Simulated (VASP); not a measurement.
Computed with HSE06 screened hybrid, VASP's PBE PAW potentials (set 64) (plane waves; VASP).

Input for VASP

File POSCAR:
```
TlBr
1.0
  3.9224005056   0.0000000000   0.0000000000
  0.0000000000   3.9224005056   0.0000000000
  0.0000000000   0.0000000000   3.9224005056
Tl Br
1 1
direct
  0.0000000000   0.0000000000   0.0000000000
  0.5000000000   0.5000000000   0.5000000000
```

**INCAR**
```
SYSTEM = TlBr
PREC = Accurate
ENCUT = 520
EDIFF = 1E-6
NELM = 60
ALGO = Normal
LREAL = .FALSE.
LASPH = .TRUE.
ISMEAR = 0
SIGMA = 0.05
GGA = PE
HFSCREEN = 0.2
AEXX = 0.25
LHFCALC = .TRUE.
PRECFOCK = Fast
ISYM = 3
LMAXMIX = 4
LWAVE = .FALSE.
LCHARG = .FALSE.
ISIF = 2
```

### KPOINTS
```
Automatic mesh
0
Gamma
6 6 6
0 0 0
```

POTCAR, in this order: Tl_d Br (PBE.64 set). Program: vasp_std. Read from the step before: WAVECAR.

Output

**OSZICAR**
```
       N       E                     dE             d eps       ncg     rms          rms(c)
DAV:   1    -0.658199234051E+01   -0.65820E+01   -0.36089E-01   560   0.495E+00    0.854E-01
DAV:   2    -0.658385394142E+01   -0.18616E-02   -0.30148E-02   574   0.101E+00    0.490E-01
DAV:   3    -0.658237033876E+01    0.14836E-02   -0.28344E-03   684   0.433E-01    0.252E-01
DAV:   4    -0.658212452885E+01    0.24581E-03   -0.68418E-04   566   0.194E-01    0.146E-01
DAV:   5    -0.658207497407E+01    0.49555E-04   -0.93405E-05   628   0.742E-02    0.884E-02
DAV:   6    -0.658205334874E+01    0.21625E-04   -0.11254E-05   602   0.310E-02    0.506E-02
DAV:   7    -0.658204551397E+01    0.78348E-05   -0.41764E-06   590   0.176E-02    0.281E-02
DAV:   8    -0.658204314062E+01    0.23733E-05   -0.15613E-06   518   0.104E-02    0.157E-02
DAV:   9    -0.658204239776E+01    0.74285E-06   -0.56873E-07   280   0.638E-03
   1 F= -.65820424E+01 E0= -.65820424E+01  d E =-.345088E-18
```

### OUTCAR
```
------------------------ aborting loop because EDIFF is reached ----------------------------------------
  FORCE on cell =-STRESS in cart. coord.  units (eV):
  Direction    XX          YY          ZZ          XY          YZ          ZX
  --------------------------------------------------------------------------------------
  Total        0.7932197      0.7932197      0.7932197      0.0000000      0.0000000      0.0000000
  in kB       21.0595099     21.0595099     21.0595099      0.0000000      0.0000000      0.0000000
  external PRESSURE =      21.0595099 kB  Pullay stress =       0.0000000 kB
  volume of cell :       60.35
      direct lattice vectors                 reciprocal lattice vectors
     3.922400506  0.000000000  0.000000000     0.254945919  0.000000000  0.000000000
     0.000000000  3.922400506  0.000000000     0.000000000  0.254945919  0.000000000
     0.000000000  0.000000000  3.922400506     0.000000000  0.000000000  0.254945919
  FREE ENERGIE OF THE ION-ELECTRON SYSTEM (eV)
  ---------------------------------------------------
  free  energy   TOTEN  =        -6.5820423978 eV

  energy  without entropy=       -6.5820423978  energy(sigma->0) =       -6.58204240

  exchange ACFDT corr.  =         0.00000000  see jH, gK, PRB 81, 115126
```
(Selected blocks of OUTCAR.)

File OUTCAR:
```
 val. band max:        2.3841232321   @ k =   0.5000   0.0000   0.0000

 cond. band min:       4.8060188943   @ k =   0.5000   0.0000   0.0000


 Fermi energy:         2.6785112647

 k-point     1 :       0.0000    0.0000    0.0000
  band No.  band energies     occupation
      1     -13.0508      2.00000
      2      -9.1760      2.00000
      3      -9.1760      2.00000
      4      -8.9830      2.00000
      5      -8.9830      2.00000
      6      -8.9830      2.00000
      7      -2.5859      2.00000
      8       0.5392      2.00000
      9       0.5392      2.00000
     10       0.5392      2.00000
     11      10.0828      0.00000
     12      10.0828      0.00000
     13      10.8440      0.00000
     14      10.8440      0.00000

 k-point     2 :       0.1667    0.0000    0.0000
  band No.  band energies     occupation
      1     -12.9786      2.00000
      2      -9.1730      2.00000
      3      -9.1385      2.00000
      4      -9.0013      2.00000
      5      -9.0013      2.00000
      6      -8.9814      2.00000
      7      -2.9718      2.00000
      8       0.6726      2.00000
      9       0.6726      2.00000
     10       0.8454      2.00000
     11       8.5084      0.00000
     12      10.2615      0.00000
     13      10.3731      0.00000
     14      10.3731      0.00000

 k-point     3 :       0.3333    0.0000    0.0000
  band No.  band energies     occupation
      1     -12.8259      2.00000
      2      -9.1670      2.00000
      3      -9.0665      2.00000
      4      -9.0375      2.00000
      5      -9.0375      2.00000
      6      -8.9783      2.00000
      7      -3.6535      2.00000
      8       0.9605      2.00000
      9       0.9605      2.00000
     10       1.6548      2.00000
     11       6.1306      0.00000
     12       9.4778      0.00000
     13       9.4778      0.00000
     14      10.7365      0.00000

 k-point     4 :       0.5000    0.0000    0.0000
  band No.  band energies     occupation
...
```

Unless said otherwise, spin-orbit coupling is left out, though it shifts the bands of the heavy elements here.

The compound is TlBr in the CsCl type structure. This cell is one point of a volume scan, at 0.91 of the reference volume. The cell's shape comes from a PBE relaxation.
